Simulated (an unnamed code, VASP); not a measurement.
# Cross-check of HfTeSe between VASP and the unnamed code

One calculation is typed for both programs; each brings its own data sets. How far apart do they land? The cell is taken from a series of runs on this material, whose earlier steps may have relaxed, scaled, displaced or heated it; both programs get it as it stands.

Method: plane waves, with VASP 6.6.1 beside it; PBEsol, in the unnamed code.

## 1. Set-up

The cell holds 3 atoms: 1 Hf, 1 Se and 1 Te. Cell: a = 3.793 Å, b = 3.878 Å, c = 30.000 Å, α = 90.0°, β = 90.0°, γ = 119.3°. Vacuum lies along c.

As a file:

```
Hf Se Te
1.0
     3.79270    0.00000    0.00000
    -1.89635    3.38311    0.00000
     0.00000    0.00000   30.00000
Hf Se Te
1 1 1
Direct
  0.00028 0.00057 0.33650
  0.33065 0.66130 0.38492
  0.66907 0.33813 0.27525
```

## 2. VASP: zone-centre phonons, PBEsol

Second derivatives magnify differences that forces hide, and they need a tight electronic threshold.

Lines of VASP's logs that name or quote its potential files are left out.

The input, INCAR:

```
SYSTEM = HfTeSe
PREC = Accurate
ENCUT = 500
EDIFF = 1E-08
NELM = 120
ISMEAR = 1
SIGMA = 0.2
LREAL = .FALSE.
ALGO = Normal
GGA = PS
NBANDS = 17
LASPH = .TRUE.
LORBIT = 11
LWAVE = .FALSE.
LCHARG = .FALSE.
ISIF = 2
IBRION = 8
GGA_COMPAT = .FALSE.
NELMDL = -8
KPAR = 2
```

The input, POSCAR:

```
HfTeSe
1.0
    3.7926951833      0.0000000000      0.0000000000
   -1.8963475917      3.3831074889      0.0000000000
    0.0000000000      0.0000000000     30.0000000000
Hf Se Te
1 1 1
Direct
    0.0002827797      0.0005655595      0.3364966190
    0.3306509331      0.6613018663      0.3849213268
    0.6690662870      0.3381325741      0.2752487209
```

The input, KPOINTS:

```
Automatic mesh
0
Gamma
12 12 1
0 0 0
```

PAW data sets: Hf_pv, Se and Te (PBE family, release 64).

Launch:

```sh
$ mpirun -np 2 vasp_std
```

Numbers of over 12 decimals in the logs are rounded to 6 here.

Output:

```text
[banner, memory and clock lines left out]
running    2 mpi-ranks, on    1 nodes
 distrk:  each k-point on    1 cores,    2 groups
 distr:  one band on    1 cores,    1 groups

 POSCAR found type information on POSCAR HfSeTe
 POSCAR found :  3 types and       3 ions
|                                                                             |
|               ----> ADVICE to this user running VASP <----                  |
|                                                                             |
|     You enforced a specific xc type in the INCAR file but a different       |
|     [... a line on the potential file left out ...]
|     I HOPE YOU KNOW WHAT YOU ARE DOING!                                     |
|                                                                             |

 LDA part: xc-table for (Slater+PW92), standard interpolation
 POSCAR, INCAR and KPOINTS ok, starting setup
 FFT: planning ... GRIDC
 FFT: planning ... GRID_SOFT
 FFT: planning ... GRID
 WAVECAR not read
 entering main loop
       N       E                     dE             d eps       ncg     rms          rms(c)
DAV:   1     0.997835532234E+02    0.99784E+02   -0.86190E+03  1830   0.865E+02
DAV:   2    -0.105096201561E+02   -0.11029E+03   -0.10797E+03  1982   0.154E+02
DAV:   3    -0.219515718990E+02   -0.11442E+02   -0.11398E+02  2132   0.491E+01
DAV:   4    -0.221672340006E+02   -0.21566E+00   -0.21471E+00  2315   0.801E+00
DAV:   5    -0.221686499392E+02   -0.14159E-02   -0.20993E-02  2281   0.719E-01
DAV:   6    -0.221693755698E+02   -0.72563E-03   -0.41805E-04  2340   0.813E-02
DAV:   7    -0.221693761751E+02   -0.60528E-06   -0.60485E-06  2226   0.960E-03
DAV:   8    -0.221693761893E+02   -0.14174E-07   -0.14271E-07  2332   0.121E-03    0.449E+01
DAV:   9    -0.211111192686E+02    0.10583E+01   -0.33153E+00  1649   0.801E+00    0.321E+01
DAV:  10    -0.210514628601E+02    0.59656E-01   -0.16591E+00  1913   0.680E+00    0.908E+00
DAV:  11    -0.209875319601E+02    0.63931E-01   -0.31396E-01  1883   0.296E+00    0.138E+00
DAV:  12    -0.209849025089E+02    0.26295E-02   -0.37216E-02  1990   0.997E-01    0.506E-01
DAV:  13    -0.209845643287E+02    0.33818E-03   -0.30642E-03  1951   0.305E-01    0.166E-01
DAV:  14    -0.209843995648E+02    0.16476E-03   -0.35822E-04  2088   0.936E-02    0.107E-01
[...]
DAV:  24    -0.209850782814E+02   -0.88497E-05   -0.32275E-07  1779   0.130E-03    0.729E-04
DAV:  25    -0.209850809575E+02   -0.26761E-05   -0.36929E-08  1790   0.486E-04    0.189E-04
DAV:  26    -0.209850822245E+02   -0.12670E-05   -0.13333E-08  1596   0.291E-04    0.149E-04
DAV:  27    -0.209850832040E+02   -0.97955E-06   -0.16659E-08  1466   0.296E-04    0.129E-04
DAV:  28    -0.209850833305E+02   -0.12650E-06   -0.25307E-11  1759   0.909E-05    0.110E-04
DAV:  29    -0.209850833716E+02   -0.41109E-07    0.66466E-10  1483   0.433E-05    0.690E-05
DAV:  30    -0.209850834022E+02   -0.30617E-07    0.65717E-10  1421   0.409E-05    0.188E-05
DAV:  31    -0.209850834028E+02   -0.56025E-09    0.80850E-10  1167   0.122E-05
   1 F= -.20985083E+02 E0= -.20984778E+02  d E =-.914712E-03
 Linear response reoptimize wavefunctions to high precision
DAV:   1    -0.209850834043E+02   -0.15216E-08    0.81361E-10  1320   0.647E-06
DAV:   2    -0.209850834043E+02   -0.14552E-10    0.81173E-10   934   0.250E-06
 Linear response DOF=           9
 Linear response progress:
  Degree of freedom:   1/  9
       N       E                     dE             d eps       ncg     rms          rms(c)
RMM:   1    -0.216199402026E+00   -0.21620E+00    0.44563E+00  2688   0.131E+01
RMM:   2    -0.223729813695E+00   -0.75304E-02   -0.40458E-02  3831   0.128E+00    0.520E-01
RMM:   3    -0.223349152528E+00    0.38066E-03   -0.21124E-03  5452   0.221E-01    0.174E-01
RMM:   4    -0.223015645552E+00    0.33351E-03   -0.20029E-04  5465   0.713E-02    0.134E-01
RMM:   5    -0.222655737827E+00    0.35991E-03   -0.45559E-05  5164   0.428E-02    0.939E-03
RMM:   6    -0.222634089897E+00    0.21648E-04   -0.41354E-06  5809   0.118E-02    0.743E-03
[...]
Degree of freedom:   4/  9
       N       E                     dE             d eps       ncg     rms          rms(c)
RMM:   1    -0.798334479072E-01   -0.79833E-01    0.90029E-02  6269   0.142E+00
RMM:   2    -0.804019758298E-01   -0.56853E-03   -0.28176E-03  4505   0.252E-01    0.383E-01
RMM:   3    -0.805934169986E-01   -0.19144E-03   -0.39047E-04  4478   0.952E-02    0.246E-01
RMM:   4    -0.810907174512E-01   -0.49730E-03   -0.25974E-04  4325   0.785E-02    0.309E-02
RMM:   5    -0.809383795474E-01    0.15234E-03   -0.24091E-05  4384   0.234E-02    0.178E-02
RMM:   6    -0.809262234065E-01    0.12156E-04   -0.32781E-06  4934   0.792E-03    0.665E-03
RMM:   7    -0.809407329613E-01   -0.14510E-04   -0.52028E-07  4478   0.346E-03    0.236E-03
RMM:   8    -0.809366743094E-01    0.40587E-05   -0.71218E-08  4807   0.109E-03    0.159E-03
RMM:   9    -0.809371294420E-01   -0.45513E-06    0.12232E-09  4983   0.343E-04    0.815E-04
RMM:  10    -0.809358029139E-01    0.13265E-05   -0.62032E-11  4211   0.325E-04    0.307E-04
RMM:  11    -0.809355955559E-01    0.20736E-06   -0.42948E-09  4750   0.954E-05    0.629E-05
RMM:  12    -0.809356123238E-01   -0.16768E-07    0.58581E-11  5392   0.368E-05    0.480E-05
[...]
RMM:   4    -0.114955757983E+00   -0.10445E-03   -0.14506E-04  2660   0.477E-02    0.228E-02
RMM:   5    -0.114919179035E+00    0.36579E-04   -0.92745E-06  2552   0.132E-02    0.133E-02
RMM:   6    -0.114898509864E+00    0.20669E-04   -0.12377E-06  2673   0.469E-03    0.767E-03
RMM:   7    -0.114888262901E+00    0.10247E-04   -0.37200E-07  2720   0.250E-03    0.130E-03
RMM:   8    -0.114893814626E+00   -0.55517E-05   -0.72233E-08  2577   0.100E-03    0.119E-03
RMM:   9    -0.114894663213E+00   -0.84859E-06   -0.45898E-08  2647   0.640E-04    0.240E-04
RMM:  10    -0.114893058026E+00    0.16052E-05   -0.52915E-09  2529   0.283E-04    0.203E-04
RMM:  11    -0.114892698287E+00    0.35974E-06   -0.14265E-08  2742   0.273E-04    0.164E-04
RMM:  12    -0.114892860284E+00   -0.16200E-06   -0.44779E-10  2661   0.715E-05    0.120E-04
RMM:  13    -0.114892976563E+00   -0.11628E-06   -0.41868E-09  2842   0.136E-04    0.426E-05
RMM:  14    -0.114892960867E+00    0.15696E-07   -0.59181E-09  2796   0.450E-05    0.451E-05
RMM:  15    -0.114892972244E+00   -0.11377E-07    0.23122E-09  2830   0.488E-05    0.147E-05
RMM:  16    -0.114893004562E+00   -0.32318E-07    0.76064E-09  2769   0.147E-05    0.169E-05
RMM:  17    -0.114893054273E+00   -0.49711E-07    0.95771E-09  2818   0.247E-05    0.839E-06
RMM:  18    -0.114893065952E+00   -0.11678E-07    0.76291E-09  2732   0.135E-05    0.566E-06
RMM:  19    -0.114893059477E+00    0.64744E-08    0.15171E-08  2786   0.135E-05    0.227E-06
 first order change of Fermi-energy  -0.97427E+00
 force on displaced ion       2 direction 3 :  -0.000   0.256  -7.907
 Linear response progress:
  Degree of freedom:   7/  9
       N       E                     dE             d eps       ncg     rms          rms(c)
RMM:   1    -0.416117253076E-01   -0.41612E-01    0.35426E-02  6176   0.912E-01
RMM:   2    -0.426041321469E-01   -0.99241E-03   -0.17944E-03  4713   0.201E-01    0.250E-01
RMM:   3    -0.426962920810E-01   -0.92160E-04   -0.19979E-04  4431   0.713E-02    0.156E-01
RMM:   4    -0.428996902557E-01   -0.20340E-03   -0.78907E-05  4374   0.468E-02    0.104E-02
RMM:   5    -0.428746698014E-01    0.25020E-04   -0.47929E-06  4606   0.117E-02    0.623E-03
RMM:   6    -0.428613908685E-01    0.13279E-04   -0.85918E-07  4584   0.489E-03    0.217E-03
RMM:   7    -0.428623225300E-01   -0.93166E-06   -0.59707E-08  4844   0.141E-03    0.153E-03
RMM:   8    -0.428606618554E-01    0.16607E-05   -0.12125E-08  4572   0.558E-04    0.529E-04
RMM:   9    -0.428609344362E-01   -0.27258E-06   -0.43144E-08  4901   0.194E-04    0.269E-04
RMM:  10    -0.428609957343E-01   -0.61298E-07    0.27441E-09  4807   0.792E-05    0.733E-05
RMM:  11    -0.428609745014E-01    0.21233E-07    0.26588E-08  4977   0.249E-05    0.185E-05
RMM:  12    -0.428609566891E-01    0.17812E-07    0.98785E-09  4903   0.106E-05    0.946E-06
RMM:  13    -0.428609502623E-01    0.64267E-08   -0.11166E-09  4717   0.694E-06    0.158E-06
 first order change of Fermi-energy  -0.83576E-03
 force on displaced ion       3 direction 1 :  -2.839  -0.002   0.001
 Linear response progress:
  Degree of freedom:   8/  9
       N       E                     dE             d eps       ncg     rms          rms(c)
RMM:   1    -0.422494679812E-01   -0.42249E-01    0.38199E-02  3592   0.915E-01
RMM:   2    -0.432793005559E-01   -0.10298E-02   -0.18180E-03  2725   0.203E-01    0.255E-01
RMM:   3    -0.433753379288E-01   -0.96037E-04   -0.20092E-04  2549   0.717E-02    0.159E-01
RMM:   4    -0.435874168534E-01   -0.21208E-03   -0.83664E-05  2524   0.481E-02    0.109E-02
RMM:   5    -0.435601693707E-01    0.27247E-04   -0.49547E-06  2666   0.120E-02    0.650E-03
RMM:   6    -0.435471392257E-01    0.13030E-04   -0.83508E-07  2665   0.498E-03    0.237E-03
RMM:   7    -0.435477239254E-01   -0.58470E-06   -0.58779E-08  2800   0.137E-03    0.169E-03
RMM:   8    -0.435465319045E-01    0.11920E-05   -0.36217E-08  2718   0.577E-04    0.657E-04
RMM:   9    -0.435463846961E-01    0.14721E-06    0.15108E-08  2793   0.201E-04    0.188E-04
RMM:  10    -0.435467010341E-01   -0.31634E-06    0.77591E-09  2674   0.104E-04    0.101E-04
RMM:  11    -0.435466477558E-01    0.53278E-07    0.19633E-08  2770   0.352E-05    0.160E-05
RMM:  12    -0.435466307052E-01    0.17051E-07    0.71826E-09  2786   0.167E-05    0.131E-05
RMM:  13    -0.435466083968E-01    0.22308E-07   -0.24777E-09  2639   0.157E-05    0.767E-06
RMM:  14    -0.435466151139E-01   -0.67172E-08   -0.41059E-09  2584   0.715E-06    0.589E-06
 first order change of Fermi-energy  -0.23499E-01
 force on displaced ion       3 direction 2 :   0.000  -2.886   0.207
 Linear response progress:
  Degree of freedom:   9/  9
       N       E                     dE             d eps       ncg     rms          rms(c)
RMM:   1    -0.785643273342E-01   -0.78564E-01    0.58012E-02  3548   0.964E-01
RMM:   2    -0.788788039746E-01   -0.31448E-03   -0.24089E-03  2770   0.238E-01    0.474E-01
RMM:   3    -0.787889127034E-01    0.89891E-04   -0.28801E-04  2518   0.853E-02    0.287E-01
RMM:   4    -0.788545853881E-01   -0.65673E-04   -0.94145E-05  2509   0.441E-02    0.496E-02
RMM:   5    -0.788396698571E-01    0.14916E-04   -0.14529E-05  2546   0.185E-02    0.131E-02
RMM:   6    -0.788287676609E-01    0.10902E-04   -0.14765E-06  2605   0.595E-03    0.740E-03
RMM:   7    -0.788222651020E-01    0.65026E-05   -0.51051E-07  2693   0.296E-03    0.299E-03
RMM:   8    -0.788268236517E-01   -0.45585E-05   -0.53348E-08  2626   0.126E-03    0.217E-03
RMM:   9    -0.788278470717E-01   -0.10234E-05   -0.75826E-09  2819   0.445E-04    0.142E-03
RMM:  10    -0.788282809956E-01   -0.43392E-06   -0.19500E-08  2602   0.392E-04    0.361E-04
RMM:  11    -0.788293547769E-01   -0.10738E-05   -0.77784E-09  2553   0.207E-04    0.159E-04
RMM:  12    -0.788300425607E-01   -0.68778E-06   -0.88069E-09  2749   0.207E-04    0.199E-04
RMM:  13    -0.788307629417E-01   -0.72038E-06   -0.20034E-08  2854   0.258E-04    0.581E-05
RMM:  14    -0.788308819078E-01   -0.11897E-06    0.63795E-10  2857   0.675E-05    0.474E-05
RMM:  15    -0.788309347116E-01   -0.52804E-07   -0.98946E-09  2865   0.709E-05    0.311E-05
RMM:  16    -0.788309226147E-01    0.12097E-07    0.79249E-09  2844   0.309E-05    0.288E-05
RMM:  17    -0.788309075605E-01    0.15054E-07    0.15770E-08  2791   0.317E-05    0.102E-05
RMM:  18    -0.788309074058E-01    0.15466E-09    0.61991E-09  2701   0.164E-05    0.374E-06
 first order change of Fermi-energy  -0.57884E+00
 force on displaced ion       3 direction 3 :  -0.000   0.197  -8.557
 Linear response finished
```

From OUTCAR (step 2):

```text
ion  position               nearest neighbor table
   1  0.000  0.001  0.336-   2 2.65   2 2.65   2 2.67   3 2.88   3 2.88   3 2.90
   2  0.331  0.661  0.385-   1 2.65   1 2.65   1 2.67
   3  0.669  0.338  0.275-   1 2.88   1 2.88   1 2.90

  LATTYP: Found a base centered orthorhombic cell.
 ALAT       =     3.7926951833
 B/A-ratio  =     1.7840123318
 C/A-ratio  =     7.9099422838

 Subroutine GETGRP returns: Found  2 space group operations
 (whereof  2 operations were pure point group operations)

The static configuration has the point symmetry C_1h.

 Found     43 irreducible k-points:

   k-points           NKPTS =     43   k-points in BZ     NKDIM =     43   number of bands    NBANDS=     17

   dimension x,y,z NGX =    28 NGY =   28 NGZ =  224
   dimension x,y,z NGXF=    56 NGYF=   56 NGZF=  448

   ENCUT  =  500.0 eV  36.75 Ry    6.06 a.u.   6.91  7.07 54.70*2*pi/ulx,y,z

   NELECT =      22.0000    total number of electrons

 k-points in reciprocal lattice and weights: Automatic mesh
   0.00000000  0.00000000  0.00000000       0.007
   0.08333333  0.00000000  0.00000000       0.028
   0.16666667  0.00000000  0.00000000       0.028
   0.25000000  0.00000000  0.00000000       0.028
   0.33333333  0.00000000  0.00000000       0.028
   0.41666667  0.00000000  0.00000000       0.028
   0.50000000  0.00000000  0.00000000       0.014
   0.00000000  0.08333333  0.00000000       0.014
   0.08333333  0.08333333  0.00000000       0.028
[...]
0.16666667  0.41666667  0.00000000       0.014
   0.00000000  0.50000000  0.00000000       0.007

 average (electrostatic) potential at core
       1 -45.9427       2 -60.9481       3 -96.5039

  Total       -0.2766513     -1.3203825     -0.0736493      0.0000000      0.0010973     -0.0000000
  in kB       -1.1514849     -5.4957297     -0.3065451      0.0000000      0.0045671     -0.0000000
  external PRESSURE =      -2.3179199 kB  Pullay stress =       0.0000000 kB

  energy-cutoff  :      500.00
  volume of cell :      384.93
      direct lattice vectors                 reciprocal lattice vectors
     3.792695183  0.000000000  0.000000000     0.263664743  0.147793117  0.000000000
    -1.896347592  3.383107489  0.000000000     0.000000000  0.295586233  0.000000000
     0.000000000  0.000000000 30.000000000     0.000000000  0.000000000  0.033333333

 POSITION                                       TOTAL-FORCE (eV/Angst)
 -----------------------------------------------------------------------------------
     -0.00000      0.00191     10.09490         0.000000     -0.000116      0.015885
     -0.00000      2.23726     11.54764        -0.000000      0.000304     -0.029097
      1.89635      1.14394      8.25746         0.000000     -0.000188      0.013211
 -----------------------------------------------------------------------------------
    total drift:                                0.000000      0.000167      0.000137

 Eigenvectors and eigenvalues of the dynamical matrix
 ----------------------------------------------------

   1 f  =    6.110122 THz    38.391031 2PiTHz  203.811742 cm-1    25.269424 meV
             X         Y         Z           dx          dy          dz
     -0.000000  0.001913 10.094899    -0.000000    0.038634   -0.686534
     -0.000000  2.237255 11.547640     0.000000   -0.047120    0.663981
      1.896348  1.143939  8.257462     0.000000   -0.008434    0.289855

   2 f  =    4.764234 THz    29.934566 2PiTHz  158.917746 cm-1    19.703281 meV
             X         Y         Z           dx          dy          dz
     -0.000000  0.001913 10.094899    -0.000000    0.005382    0.252667
     -0.000000  2.237255 11.547640     0.000000   -0.048397    0.591272
      1.896348  1.143939  8.257462    -0.000000    0.032036   -0.763648

   3 f  =    4.181106 THz    26.270665 2PiTHz  139.466688 cm-1    17.291658 meV
             X         Y         Z           dx          dy          dz
     -0.000000  0.001913 10.094899    -0.367115    0.000000    0.000000
     -0.000000  2.237255 11.547640     0.891380   -0.000000   -0.000000
      1.896348  1.143939  8.257462    -0.265836    0.000000    0.000000

   4 f  =    4.165915 THz    26.175216 2PiTHz  138.959968 cm-1    17.228832 meV
             X         Y         Z           dx          dy          dz
     -0.000000  0.001913 10.094899     0.000000    0.374156    0.023875
     -0.000000  2.237255 11.547640    -0.000000   -0.888282   -0.067811
      1.896348  1.143939  8.257462     0.000000    0.255280    0.025037

   5 f  =    2.692862 THz    16.919752 2PiTHz   89.824216 cm-1    11.136778 meV
             X         Y         Z           dx          dy          dz
     -0.000000  0.001913 10.094899     0.000000   -0.627836   -0.025714
     -0.000000  2.237255 11.547640     0.000000   -0.041698    0.005322
      1.896348  1.143939  8.257462    -0.000000    0.776335    0.026399

   6 f  =    2.648290 THz    16.639697 2PiTHz   88.337449 cm-1    10.952443 meV
             X         Y         Z           dx          dy          dz
     -0.000000  0.001913 10.094899     0.632423    0.000000    0.000000
     -0.000000  2.237255 11.547640     0.029616    0.000000   -0.000000
      1.896348  1.143939  8.257462    -0.774057   -0.000000   -0.000000

   7 f/i=    0.000883 THz     0.005549 2PiTHz    0.029460 cm-1     0.003653 meV
             X         Y         Z           dx          dy          dz
     -0.000000  0.001913 10.094899    -0.000000    0.163980   -0.660841
     -0.000000  2.237255 11.547640    -0.000000    0.108930   -0.439398
      1.896348  1.143939  8.257462    -0.000000    0.138590   -0.558799

   8 f/i=    0.003064 THz     0.019251 2PiTHz    0.102202 cm-1     0.012671 meV
             X         Y         Z           dx          dy          dz
     -0.000000  0.001913 10.094899    -0.000000    0.661376    0.163979
     -0.000000  2.237255 11.547640    -0.000000    0.439077    0.108759
      1.896348  1.143939  8.257462    -0.000000    0.558419    0.138725

   9 f/i=    0.005086 THz     0.031958 2PiTHz    0.169660 cm-1     0.021035 meV
             X         Y         Z           dx          dy          dz
     -0.000000  0.001913 10.094899     0.682105    0.000000   -0.000000
     -0.000000  2.237255 11.547640     0.452289    0.000000   -0.000000
      1.896348  1.143939  8.257462     0.574602    0.000000   -0.000000

 ELASTIC MODULI CONTR FROM IONIC RELAXATION (kBar)
 Direction    XX          YY          ZZ          XY          YZ          ZX
 --------------------------------------------------------------------------------
 XX         -91.7362    -55.8790   -127.0850      0.0000     47.7005     -0.0000
 YY         -55.8790    -79.5407   -118.9591      0.0000    -36.9003      0.0000
 ZZ        -127.0850   -118.9591   -218.3212      0.0000      4.5703     -0.0000
 XY           0.0000      0.0000      0.0000    -20.4357      0.0000     46.1098
 YZ          47.7005    -36.9003      4.5703      0.0000   -123.1806      0.0000
 ZX          -0.0000      0.0000     -0.0000     46.1098      0.0000   -107.2954
 --------------------------------------------------------------------------------
```

[end of part 1 of 2]

[Lines on the potential files, build, host, timing and source positions are cut from VASP's logs without a mark.]

[Logs are printed without paths, hosts, clocks, repeated set-up lines and the standing remarks that a program may print on its own settings, such as how far it seeks lower states.]

[Hosts, paths, dates, database ids (printed as entryN), source tags and the programs' standing remarks are cut or masked in the printed files.]

[VASP runs that did not converge can be left out without a line of their own.]
